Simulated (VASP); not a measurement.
Calculation: PBE GGA with D3 dispersion (Becke-Johnson damping), VASP's PBE PAW potentials (set 64) (plane waves; VASP 6.6.1).

Input for VASP

**INCAR**
```
SYSTEM=WS2 on Ni
PREC=Normal; ENCUT=350; LREAL=Auto
LASPH=.TRUE.; SYMPREC=1E-4
EDIFF=1E-6; NELM=100; NELMIN=4
ALGO=Normal; LMAXMIX=6
ISMEAR=1; SIGMA=0.1
GGA=PE; IVDW=12
MAGMOM=28*0.7 12*0.0
ISPIN=2
LWAVE=.FALSE.; LCHARG=.FALSE.; LORBIT=11
LVHAR=.TRUE.
DIPOL=0.5 0.5 0.5
LDIPOL=.TRUE.; IDIPOL=3
```

POSCAR:
```
WS2 on Ni
1.0
  6.3000000000   0.0000000000   0.0000000000
 -3.1500000000   5.4559600000   0.0000000000
  0.0000000000   0.0000000000  27.1507390000
Ni W S
28 4 8
Direct
  1.0000000000   1.0000000000   0.2757605190
  0.2381772743   0.0477403811   0.3510603380
  0.1902822969   0.2381038182   0.4263574446
  1.0000000000   1.0000000000   0.5043859067
  0.1427664953   0.4284566865   0.2757476033
  0.3810620673   0.4760904375   0.3510833274
  0.3333330000   0.6666670000   0.4262146762
  0.1416395699   0.4298580048   0.5019198411
  0.2856901912   0.8572335047   0.2757476033
  0.5239095625   0.9049716298   0.3510833274
  0.4761458993   0.0955857981   0.4261616871
  0.2882184349   0.8583604301   0.5019198411
  0.4285758718   0.2857905591   0.2757431784
  0.6666670000   0.3333330000   0.3509803956
  0.6194398988   0.5238541007   0.4261616871
  0.4290060208   0.2874550102   0.5020472483
  0.5715433135   0.7143098088   0.2757476033
  0.8095631068   0.7618227257   0.3510603380
  0.7618961818   0.9521784788   0.4263574446
  0.5701419952   0.7117815651   0.5019198411
  0.7142094409   0.1427853127   0.2757431784
  0.9522596189   0.1904368932   0.3510603380
  0.9044142019   0.3805601012   0.4261616871
  0.7125449898   0.1415510107   0.5020472483
  0.8572146873   0.5714241282   0.2757431784
  0.0950283702   0.6189379327   0.3510833274
  0.0478215212   0.8097177031   0.4263574446
  0.8584489893   0.5709939792   0.5020472483
  0.6666670000   0.3333330000   0.6652051684
  0.6667412123   0.8333482854   0.6650506482
  0.1666080731   0.3332587877   0.6650506482
  0.1666517146   0.8333919269   0.6650506482
  0.4999798549   0.4999908212   0.7237254614
  0.4997835037   0.4993296768   0.6060306396
  0.5000091788   0.9999890336   0.7237254614
  0.5006703232   0.0004538269   0.6060306396
  0.0000109664   0.5000201451   0.7237254614
  0.9995461731   0.5002164963   0.6060306396
  1.0000000000   1.0000000000   0.7236653228
  1.0000000000   1.0000000000   0.6055617587
```

**KPOINTS**
```
Automatic mesh
0
Gamma
5 5 1
0 0 0
```

POTCAR, in this order: Ni W S (PBE.64 set). Program: vasp_std. Read from the step before: WAVECAR.

The run wrote:

File OSZICAR:
```
       N       E                     dE             d eps       ncg     rms          rms(c)
DAV:   1    -0.239085688032E+03   -0.23909E+03   -0.29258E-01  7440   0.575E+00    0.104E+01
DAV:   2    -0.350582643333E+03   -0.11150E+03   -0.47282E+01  6458   0.166E+02    0.106E+02
DAV:   3    -0.250303208338E+03    0.10028E+03   -0.47884E+01  7542   0.690E+01    0.508E+01
DAV:   4    -0.238726855805E+03    0.11576E+02   -0.16623E+01  7048   0.402E+01    0.136E+01
DAV:   5    -0.238808443643E+03   -0.81588E-01   -0.48852E+00  6720   0.191E+01    0.102E+01
DAV:   6    -0.238952830276E+03   -0.14439E+00   -0.19787E+00  5062   0.118E+01    0.121E+01
DAV:   7    -0.238891883020E+03    0.60947E-01   -0.45510E-01  5006   0.449E+00    0.832E+00
DAV:   8    -0.238813658630E+03    0.78224E-01   -0.11602E-01  5432   0.376E+00    0.498E+00
DAV:   9    -0.238778737560E+03    0.34921E-01   -0.10088E-01  6512   0.326E+00    0.169E+00
DAV:  10    -0.238794282801E+03   -0.15545E-01   -0.84483E-02  4873   0.289E+00    0.248E+00
DAV:  11    -0.238797715670E+03   -0.34329E-02   -0.40669E-02  5075   0.220E+00    0.301E+00
DAV:  12    -0.238793340875E+03    0.43748E-02   -0.17172E-02  5769   0.131E+00    0.170E+00
DAV:  13    -0.238792212767E+03    0.11281E-02   -0.87695E-03  6030   0.904E-01    0.115E+00
DAV:  14    -0.238793510883E+03   -0.12981E-02   -0.31620E-03  5779   0.540E-01    0.110E+00
DAV:  15    -0.238793511184E+03   -0.30181E-06   -0.14982E-03  5171   0.417E-01    0.101E+00
DAV:  16    -0.238793593426E+03   -0.82242E-04   -0.94007E-04  6220   0.343E-01    0.658E-01
DAV:  17    -0.238794400427E+03   -0.80700E-03   -0.88629E-04  5833   0.319E-01    0.609E-01
DAV:  18    -0.238794959771E+03   -0.55934E-03   -0.71390E-04  5175   0.275E-01    0.474E-01
DAV:  19    -0.238795017156E+03   -0.57385E-04   -0.24651E-04  5424   0.124E-01    0.401E-01
DAV:  20    -0.238795082401E+03   -0.65245E-04   -0.13057E-04  5863   0.110E-01    0.238E-01
DAV:  21    -0.238795370297E+03   -0.28790E-03   -0.14446E-04  6090   0.124E-01    0.237E-01
DAV:  22    -0.238795501791E+03   -0.13149E-03   -0.13717E-04  5093   0.132E-01    0.215E-01
DAV:  23    -0.238795462582E+03    0.39208E-04   -0.79788E-05  5159   0.867E-02    0.199E-01
DAV:  24    -0.238794960592E+03    0.50199E-03   -0.11592E-04  4911   0.969E-02    0.116E-01
DAV:  25    -0.238794614489E+03    0.34610E-03   -0.73073E-05  5560   0.722E-02    0.332E-02
DAV:  26    -0.238794869872E+03   -0.25538E-03   -0.30592E-05  5245   0.452E-02    0.401E-02
DAV:  27    -0.238795024011E+03   -0.15414E-03   -0.94608E-06  5375   0.206E-02    0.633E-02
DAV:  28    -0.238795091713E+03   -0.67703E-04   -0.24591E-06  3459   0.780E-03    0.675E-02
DAV:  29    -0.238795204898E+03   -0.11318E-03   -0.20008E-06  3348   0.119E-02    0.526E-02
DAV:  30    -0.238795381958E+03   -0.17706E-03   -0.37267E-06  3661   0.882E-03    0.396E-02
DAV:  31    -0.238795507437E+03   -0.12548E-03   -0.30344E-06  3570   0.659E-03    0.345E-02
DAV:  32    -0.238795603542E+03   -0.96105E-04   -0.58478E-06  3848   0.143E-02    0.134E-02
DAV:  33    -0.238795609374E+03   -0.58324E-05   -0.24128E-06  3545   0.839E-03    0.168E-03
DAV:  34    -0.238795608048E+03    0.13265E-05   -0.10887E-06  2822   0.375E-03    0.172E-03
DAV:  35    -0.238795608288E+03   -0.24004E-06   -0.16716E-07  2320   0.184E-03
   1 F= -.25478451E+03 E0= -.25478201E+03  d E =-.749433E-02  mag=    16.8295
```

OUTCAR:
```
------------------------ aborting loop because EDIFF is reached ----------------------------------------
 Edisp (eV)  -15.98890
  FORCE on cell =-STRESS in cart. coord.  units (eV):
  Direction    XX          YY          ZZ          XY          YZ          ZX
  --------------------------------------------------------------------------------------
  Total      17.72021    17.72021   -13.13184    -0.00003     0.00000     0.00000
  in kB      30.42189    30.42189   -22.54462    -0.00005     0.00000     0.00000
  external pressure =       12.77 kB  Pullay stress =        0.00 kB
  volume of cell :      933.24
      direct lattice vectors                 reciprocal lattice vectors
     6.300000000  0.000000000  0.000000000     0.158730159  0.091642901  0.000000000
    -3.150000000  5.455960000  0.000000000     0.000000000  0.183285801  0.000000000
     0.000000000  0.000000000 27.150739000     0.000000000  0.000000000  0.036831410
 POSITION                                       TOTAL-FORCE (eV/Angst)
 -----------------------------------------------------------------------------------
      0.00000      0.00000      7.48710         0.000000      0.000000      0.002070
      1.35013      0.26047      9.53155        -0.011812     -0.005126     -0.003830
      0.44875      1.29908     11.57592        -0.019965     -0.042567      0.220235
      0.00000      0.00000     13.69445        -0.000000      0.000000      0.314272
     -0.45021      2.33764      7.48675         0.001750      0.004755      0.002613
      0.90101      2.59753      9.53217        -0.013922      0.005549     -0.011544
     -0.00000      3.63731     11.57204         0.000000      0.000000      0.108997
     -0.46172      2.34529     13.62749         0.007763     -0.060606      0.038304
     -0.90044      4.67703      7.48675         0.003243     -0.003893      0.002613
      0.44997      4.93749      9.53217         0.002155     -0.014832     -0.011544
      2.69862      0.52151     11.57060        -0.005333      0.000839      0.117848
     -0.88806      4.68318     13.62749        -0.056368      0.023580      0.038304
      1.79979      1.55926      7.48663        -0.002023      0.000597     -0.009828
      3.15000      1.81865      9.52938         0.000000      0.000000     -0.019445
      2.25233      2.85813     11.57060         0.003393      0.004199      0.117848
      1.79725      1.56834     13.63095        -0.015686     -0.046019      0.047242
      1.35065      3.89725      7.48675        -0.004993     -0.000862      0.002613
      2.70051      4.15647      9.53155         0.001467      0.012793     -0.003830
      1.80058      5.19505     11.57592         0.046847      0.003993      0.220235
      1.34978      3.88345     13.62749         0.048605      0.037026      0.038304
      4.04975      0.77903      7.48663         0.000495     -0.002051     -0.009828
      5.39936      1.03902      9.53155         0.010345     -0.007667     -0.003830
      4.49905      2.07632     11.57060         0.001939     -0.005038      0.117848
      4.04315      0.77230     13.63095         0.047697      0.009425      0.047242
      3.60047      3.11767      7.48663         0.001529      0.001454     -0.009828
     -1.35098      3.37690      9.53217         0.011767      0.009282     -0.011544
     -2.24934      4.41779     11.57592        -0.026881      0.038574      0.220235
      3.60960      3.11532     13.63095        -0.032011      0.036595      0.047242
      3.15000      1.81865     18.06081         0.000000      0.000000     -0.249036
      1.57542      4.54671     18.05662         0.024705     -0.003479     -0.270956
     -0.00013      1.81825     18.05662        -0.015365     -0.019656     -0.270956
     -1.57528      4.54695     18.05662        -0.009340      0.023134     -0.270956
      1.57490      2.72793     19.64968        -0.018081      0.007673     -0.293709
      1.57575      2.72432     16.45418        -0.002193      0.007559      0.167734
      0.00009      5.45590     19.64968         0.002395     -0.019495     -0.293709
      3.15279      0.00248     16.45418        -0.005450     -0.005679      0.167734
     -1.57499      2.72809     19.64968         0.015686      0.011822     -0.293709
      4.72146      2.72916     16.45418         0.007643     -0.001880      0.167734
      0.00000      0.00000     19.64805         0.000000      0.000000     -0.317720
      0.00000      0.00000     16.44145        -0.000000      0.000000      0.148535
 -----------------------------------------------------------------------------------
    total drift:                                0.000046      0.000005      0.028958
  FREE ENERGIE OF THE ION-ELECTRON SYSTEM (eV)
  ---------------------------------------------------
  free  energy   TOTEN  =      -254.7845065875 eV

  energy  without entropy=     -254.7770122533  energy(sigma->0) =     -254.78200848

 total charge

# of ion       s       p       d       tot
------------------------------------------
    1        0.528   0.455   8.329   9.312
    2        0.531   0.572   8.351   9.453
    3        0.527   0.565   8.346   9.438
    4        0.506   0.456   8.333   9.295
    5        0.528   0.454   8.329   9.311
    6        0.531   0.572   8.350   9.453
    7        0.529   0.569   8.349   9.448
    8        0.523   0.457   8.348   9.328
    9        0.528   0.454   8.329   9.311
   10        0.531   0.572   8.350   9.453
   11        0.530   0.569   8.350   9.449
   12        0.523   0.457   8.348   9.328
   13        0.528   0.454   8.330   9.312
   14        0.532   0.573   8.352   9.456
   15        0.530   0.569   8.350   9.449
   16        0.522   0.456   8.348   9.325
   17        0.528   0.454   8.329   9.311
   18        0.531   0.572   8.351   9.453
   19        0.527   0.565   8.346   9.438
   20        0.523   0.457   8.348   9.328
   21        0.528   0.454   8.330   9.312
   22        0.531   0.572   8.351   9.453
   23        0.530   0.569   8.350   9.449
   24        0.522   0.456   8.348   9.325
   25        0.528   0.454   8.330   9.312
   26        0.531   0.572   8.350   9.453
   27        0.527   0.565   8.346   9.438
   28        0.522   0.456   8.348   9.325
   29        0.559   0.702   4.256   5.517
   30        0.558   0.699   4.251   5.507
   31        0.558   0.699   4.251   5.507
   32        0.558   0.699   4.251   5.507
   33        1.360   2.353   0.000   3.713
   34        1.364   2.331   0.000   3.695
   35        1.360   2.353   0.000   3.713
   36        1.364   2.331   0.000   3.695
   37        1.360   2.353   0.000   3.713
   38        1.364   2.331   0.000   3.695
   39        1.360   2.353   0.000   3.713
   40        1.360   2.329   0.000   3.690
--------------------------------------------------
tot         27.878  35.885 250.623 314.386

...
```
(Selected blocks of OUTCAR.)

**OUTCAR**
```
 val. band max:        2.4414689847   @ k =   0.4000   0.0000   0.0000

 cond. band min:       2.4450558666   @ k =   0.4000   0.0000   0.0000


 Fermi energy:         2.4445850832

 spin component 1

 k-point     1 :       0.0000    0.0000    0.0000
  band No.  band energies     occupation
      1     -13.4020      1.00000
      2     -11.9418      1.00000
      3     -11.2505      1.00000
      4     -11.2439      1.00000
      5     -11.2439      1.00000
      6     -10.9984      1.00000
      7     -10.9907      1.00000
      8     -10.9907      1.00000
      9      -6.6516      1.00000
     10      -5.4977      1.00000
     11      -5.1519      1.00000
     12      -5.1499      1.00000
     13      -5.1499      1.00000
     14      -5.0086      1.00000
     15      -3.9319      1.00000
     16      -3.9242      1.00000
     17      -3.9242      1.00000
     18      -3.6566      1.00000
     19      -3.1976      1.00000
     20      -3.1740      1.00000
     21      -3.1740      1.00000
     22      -2.9531      1.00000
     23      -2.6618      1.00000
     24      -2.6611      1.00000
     25      -2.6611      1.00000
     26      -2.6493      1.00000
     27      -2.6485      1.00000
     28      -2.6485      1.00000
     29      -2.2383      1.00000
     30      -2.2364      1.00000
     31      -2.2364      1.00000
     32      -2.2242      1.00000
     33      -2.2242      1.00000
     34      -2.2185      1.00000
     35      -1.9012      1.00000
     36      -1.8985      1.00000
     37      -1.8985      1.00000
     38      -1.8385      1.00000
     39      -1.8331      1.00000
     40      -1.8330      1.00000
     41      -1.8271      1.00000
     42      -1.8271      1.00000
     43      -1.8170      1.00000
     44      -1.6131      1.00000
     45      -1.6131      1.00000
     46      -1.6091      1.00000
     47      -1.6071      1.00000
     48      -1.6071      1.00000
     49      -1.6052      1.00000
...
```

This is a single-point run at fixed atoms and cell, and the geometry is not relaxed: forces reach 0.32 eV/Å. The moments were started parallel, and other spin orders were not tried in this run. Unless said otherwise, spin-orbit coupling is left out, though it shifts the bands of the heavy elements here.

The cell is a stack of two materials on one in-plane lattice. The nickel is compressed in the plane to fit the WS2 (Ni–Ni 2.38 Å, shorter than in bulk nickel), so its properties are those of a strained slab.
